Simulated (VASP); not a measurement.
OSZICAR of a VASP run on Re (double-hcp stacking, not the usual hcp; space group P6_3/mmc):

File OSZICAR:
```
...
RMM:  50    -0.206031050693E+00    0.11515E-07   -0.92119E-06  2249   0.742E-03    0.195E-05
RMM:  51    -0.206031060541E+00   -0.98482E-08   -0.95246E-06  2253   0.748E-03    0.145E-05
RMM:  52    -0.206031052510E+00    0.80310E-08   -0.91888E-06  2250   0.744E-03    0.190E-05
RMM:  53    -0.206031060314E+00   -0.78040E-08   -0.95579E-06  2253   0.748E-03    0.146E-05
RMM:  54    -0.206031056066E+00    0.42473E-08   -0.92586E-06  2252   0.742E-03    0.185E-05
RMM:  55    -0.206031057173E+00   -0.11068E-08   -0.96741E-06  2254   0.751E-03    0.144E-05
RMM:  56    -0.206031058206E+00   -0.10326E-08   -0.92843E-06  2251   0.740E-03    0.179E-05
RMM:  57    -0.206031055099E+00    0.31073E-08   -0.97606E-06  2253   0.750E-03    0.141E-05
RMM:  58    -0.206031059959E+00   -0.48607E-08   -0.93012E-06  2253   0.741E-03    0.174E-05
RMM:  59    -0.206031056538E+00    0.34213E-08   -0.97947E-06  2254   0.751E-03    0.140E-05
RMM:  60    -0.206031056642E+00   -0.10384E-09   -0.93868E-06  2254   0.741E-03    0.174E-05
RMM:  61    -0.206031056659E+00   -0.16962E-10   -0.97830E-06  2253   0.747E-03    0.139E-05
RMM:  62    -0.206031055895E+00    0.76383E-09   -0.94703E-06  2254   0.742E-03    0.171E-05
RMM:  63    -0.206031054616E+00    0.12789E-08   -0.97686E-06  2254   0.745E-03    0.133E-05
RMM:  64    -0.206031054585E+00    0.30596E-10   -0.94924E-06  2256   0.745E-03    0.167E-05
RMM:  65    -0.206031054743E+00   -0.15720E-09   -0.97494E-06  2253   0.746E-03    0.129E-05
RMM:  66    -0.206031053819E+00    0.92358E-09   -0.95048E-06  2256   0.742E-03    0.167E-05
RMM:  67    -0.206031054942E+00   -0.11233E-08   -0.97345E-06  2255   0.747E-03    0.126E-05
RMM:  68    -0.206031054417E+00    0.52498E-09   -0.94967E-06  2256   0.741E-03    0.162E-05
RMM:  69    -0.206031052315E+00    0.21021E-08   -0.97750E-06  2256   0.745E-03    0.125E-05
RMM:  70    -0.206031052271E+00    0.44635E-10   -0.94449E-06  2256   0.743E-03    0.161E-05
RMM:  71    -0.206031053901E+00   -0.16306E-08   -0.98020E-06  2256   0.744E-03    0.122E-05
RMM:  72    -0.206031052000E+00    0.19007E-08   -0.94306E-06  2256   0.740E-03    0.161E-05
RMM:  73    -0.206031051411E+00    0.58904E-09   -0.98073E-06  2256   0.746E-03    0.119E-05
RMM:  74    -0.206031051793E+00   -0.38161E-09   -0.93888E-06  2256   0.739E-03    0.156E-05
RMM:  75    -0.206031051138E+00    0.65498E-09   -0.97965E-06  2258   0.745E-03    0.118E-05
RMM:  76    -0.206031051172E+00   -0.34263E-10   -0.94218E-06  2255   0.740E-03    0.154E-05
RMM:  77    -0.206031050766E+00    0.40611E-09   -0.97629E-06  2258   0.744E-03    0.116E-05
RMM:  78    -0.206031050149E+00    0.61744E-09   -0.94716E-06  2257   0.738E-03    0.154E-05
RMM:  79    -0.206031049948E+00    0.20073E-09   -0.96791E-06  2260   0.744E-03    0.114E-05
RMM:  80    -0.206031049000E+00    0.94783E-09   -0.94946E-06  2257   0.739E-03    0.149E-05
RMM:  81    -0.206031049236E+00   -0.23547E-09   -0.96703E-06  2260   0.743E-03    0.112E-05
RMM:  82    -0.206031048100E+00    0.11353E-08   -0.94961E-06  2259   0.741E-03    0.148E-05
RMM:  83    -0.206031048678E+00   -0.57723E-09   -0.96701E-06  2260   0.745E-03    0.113E-05
RMM:  84    -0.206031048664E+00    0.13531E-10   -0.95389E-06  2260   0.739E-03    0.147E-05
RMM:  85    -0.206031048347E+00    0.31672E-09   -0.96982E-06  2260   0.746E-03    0.114E-05
RMM:  86    -0.206031049133E+00   -0.78612E-09   -0.95598E-06  2257   0.738E-03    0.143E-05
RMM:  87    -0.206031049187E+00   -0.53198E-10   -0.97827E-06  2260   0.746E-03    0.112E-05
RMM:  88    -0.206031046507E+00    0.26798E-08   -0.95664E-06  2260   0.740E-03    0.141E-05
RMM:  89    -0.206031048882E+00   -0.23748E-08   -0.98495E-06  2260   0.744E-03    0.111E-05
RMM:  90    -0.206031045990E+00    0.28917E-08   -0.96133E-06  2260   0.738E-03    0.142E-05
RMM:  91    -0.206031049218E+00   -0.32281E-08   -0.98679E-06  2260   0.745E-03    0.110E-05
RMM:  92    -0.206031044602E+00    0.46164E-08   -0.96141E-06  2260   0.740E-03    0.138E-05
RMM:  93    -0.206031050397E+00   -0.57950E-08   -0.98989E-06  2260   0.742E-03    0.108E-05
RMM:  94    -0.206031044386E+00    0.60108E-08   -0.95821E-06  2260   0.741E-03    0.137E-05
RMM:  95    -0.206031051858E+00   -0.74722E-08   -0.99273E-06  2260   0.741E-03    0.106E-05
RMM:  96    -0.206031044517E+00    0.73416E-08   -0.96232E-06  2260   0.740E-03    0.138E-05
RMM:  97    -0.206031052780E+00   -0.82631E-08   -0.99197E-06  2260   0.743E-03    0.105E-05
RMM:  98    -0.206031043644E+00    0.91352E-08   -0.96232E-06  2260   0.740E-03    0.133E-05
RMM:  99    -0.206031051808E+00   -0.81635E-08   -0.99496E-06  2260   0.741E-03    0.102E-05
RMM: 100    -0.206031040771E+00    0.11037E-07   -0.96010E-06  2260   0.741E-03    0.135E-05
 Linear response progress:
  Degree of freedom:   3/  4
       N       E                     dE             d eps       ncg     rms          rms(c)
RMM:   1    -0.747868718825E-01   -0.74787E-01   -0.47728E+00  1944   0.128E+02
RMM:   2    -0.139604671572E+00   -0.64818E-01   -0.15015E-01  4391   0.392E+00    0.132E-01
RMM:   3    -0.141265773031E+00   -0.16611E-02   -0.17621E-02  4930   0.107E+00    0.967E-02
RMM:   4    -0.140892621413E+00    0.37315E-03   -0.17540E-03  5376   0.248E-01    0.560E-02
RMM:   5    -0.140642405906E+00    0.25022E-03   -0.62394E-04  5294   0.179E-01    0.103E-02
RMM:   6    -0.140666370133E+00   -0.23964E-04   -0.16361E-04  5609   0.536E-02    0.694E-03
RMM:   7    -0.140671162507E+00   -0.47924E-05   -0.28891E-05  5370   0.271E-02    0.419E-03
RMM:   8    -0.140666103962E+00    0.50585E-05   -0.11723E-05  5476   0.147E-02    0.174E-03
RMM:   9    -0.140658829965E+00    0.72740E-05   -0.73910E-06  5614   0.883E-03    0.100E-03
RMM:  10    -0.140655992917E+00    0.28370E-05   -0.77282E-06  5366   0.755E-03    0.450E-04
RMM:  11    -0.140653817697E+00    0.21752E-05   -0.38514E-06  5616   0.634E-03    0.142E-04
RMM:  12    -0.140654001625E+00   -0.18393E-06   -0.44470E-06  5460   0.678E-03    0.974E-05
RMM:  13    -0.140653550661E+00    0.45096E-06   -0.38288E-06  5571   0.631E-03    0.700E-05
RMM:  14    -0.140653724120E+00   -0.17346E-06   -0.36302E-06  5556   0.669E-03    0.350E-05
RMM:  15    -0.140653739699E+00   -0.15579E-07   -0.30079E-06  5609   0.653E-03    0.346E-05
RMM:  16    -0.140653824394E+00   -0.84695E-07   -0.33916E-06  5623   0.664E-03    0.280E-05
RMM:  17    -0.140653751495E+00    0.72899E-07   -0.25936E-06  5631   0.653E-03    0.212E-05
RMM:  18    -0.140653769091E+00   -0.17596E-07   -0.33206E-06  5669   0.660E-03    0.239E-05
RMM:  19    -0.140653766893E+00    0.21985E-08   -0.27773E-06  5661   0.657E-03    0.181E-05
RMM:  20    -0.140653763716E+00    0.31768E-08   -0.32542E-06  5691   0.655E-03    0.240E-05
RMM:  21    -0.140653770901E+00   -0.71856E-08   -0.28612E-06  5687   0.653E-03    0.196E-05
RMM:  22    -0.140653755598E+00    0.15303E-07   -0.35919E-06  5717   0.648E-03    0.243E-05
RMM:  23    -0.140653765690E+00   -0.10092E-07   -0.28298E-06  5702   0.652E-03    0.198E-05
RMM:  24    -0.140653754316E+00    0.11374E-07   -0.35191E-06  5736   0.645E-03    0.244E-05
RMM:  25    -0.140653764287E+00   -0.99707E-08   -0.28297E-06  5724   0.650E-03    0.200E-05
RMM:  26    -0.140653752362E+00    0.11925E-07   -0.33088E-06  5747   0.644E-03    0.242E-05
RMM:  27    -0.140653763278E+00   -0.10916E-07   -0.26703E-06  5748   0.648E-03    0.200E-05
RMM:  28    -0.140653751257E+00    0.12020E-07   -0.32345E-06  5755   0.642E-03    0.237E-05
 Linear response progress:
  Degree of freedom:   4/  4
       N       E                     dE             d eps       ncg     rms          rms(c)
RMM:   1    -0.132144058282E+00   -0.13214E+00   -0.52839E+00   756   0.133E+02
RMM:   2    -0.200754529341E+00   -0.68610E-01   -0.15987E-01  1631   0.440E+00    0.377E-01
RMM:   3    -0.204063312346E+00   -0.33088E-02   -0.25442E-02  1660   0.174E+00    0.380E-01
RMM:   4    -0.203047843142E+00    0.10155E-02   -0.28929E-03  1357   0.783E-01    0.174E-01
RMM:   5    -0.203290949950E+00   -0.24311E-03   -0.26693E-03  2011   0.298E-01    0.105E-01
RMM:   6    -0.203718963292E+00   -0.42801E-03   -0.73096E-04  2089   0.163E-01    0.253E-02
RMM:   7    -0.203694886937E+00    0.24076E-04   -0.15728E-04  1672   0.103E-01    0.134E-02
RMM:   8    -0.203692071127E+00    0.28158E-05   -0.10120E-04  2070   0.563E-02    0.610E-03
RMM:   9    -0.203706686516E+00   -0.14615E-04   -0.36876E-05  2143   0.241E-02    0.398E-03
RMM:  10    -0.203714783311E+00   -0.80968E-05   -0.11232E-05  2033   0.133E-02    0.185E-03
RMM:  11    -0.203716995524E+00   -0.22122E-05   -0.42756E-06  2030   0.948E-03    0.719E-04
RMM:  12    -0.203716263700E+00    0.73182E-06   -0.27339E-06  2195   0.710E-03    0.285E-04
RMM:  13    -0.203716099079E+00    0.16462E-06   -0.17651E-06  2119   0.698E-03    0.206E-04
RMM:  14    -0.203716476185E+00   -0.37711E-06   -0.24440E-06  2148   0.672E-03    0.159E-04
RMM:  15    -0.203716205387E+00    0.27080E-06   -0.88163E-07  2157   0.686E-03    0.707E-05
RMM:  16    -0.203716484157E+00   -0.27877E-06   -0.10555E-06  2167   0.662E-03    0.445E-05
RMM:  17    -0.203716419694E+00    0.64464E-07   -0.50019E-07  2161   0.691E-03    0.311E-05
RMM:  18    -0.203716443881E+00   -0.24188E-07   -0.20945E-06  2191   0.664E-03    0.357E-05
RMM:  19    -0.203716442588E+00    0.12936E-08    0.38134E-07  2192   0.703E-03    0.239E-05
RMM:  20    -0.203716474174E+00   -0.31586E-07   -0.23071E-06  2197   0.673E-03    0.229E-05
RMM:  21    -0.203716455906E+00    0.18268E-07    0.59007E-07  2199   0.685E-03    0.194E-05
RMM:  22    -0.203716487608E+00   -0.31702E-07   -0.18708E-06  2216   0.679E-03    0.193E-05
RMM:  23    -0.203716450688E+00    0.36920E-07    0.11722E-07  2198   0.682E-03    0.178E-05
RMM:  24    -0.203716464950E+00   -0.14262E-07   -0.16079E-06  2218   0.673E-03    0.171E-05
 Linear response finished
```

**Question.** Which solver shows in the log, and does it tell the ALGO of the ground-state run?

**Answer.** The RMM lines belong to the linear-response part, so they don't tell the ALGO of the ground-state run. The INCAR had ALGO = Normal.

**Question.** Did every linear response in this part of the log stop before the step limit (NELM = 100)?

**Answer.** No. The one ahead of degree of freedom 3 ran to step 100, the limit, though its energy was by then nearly steady. Those for degrees of freedom 3 and 4 stopped after 28 and 24 steps. "Linear response finished" alone therefore doesn't show that each response converged. The run used EDIFF = 1E-8 (PBE GGA, plane waves, VASP's PBE PAW potentials (set 64)).

The structure comes from a computed database's Re entry; how it stands against other phases isn't given here. The cell was not relaxed at this level. The k-mesh is coarse (spacing up to 0.43 per Å, 2π included), so the numbers may not be converged in it. The run is one of a series of settings (EDIFF = 1E-8, IBRION = 8, LEPSILON = .FALSE., NSW = 1, KPOINTS 6×6×2 Γ-centred mesh shifted by (0.5, 0.5, 0.5) against the base run), some of them coarse on purpose.
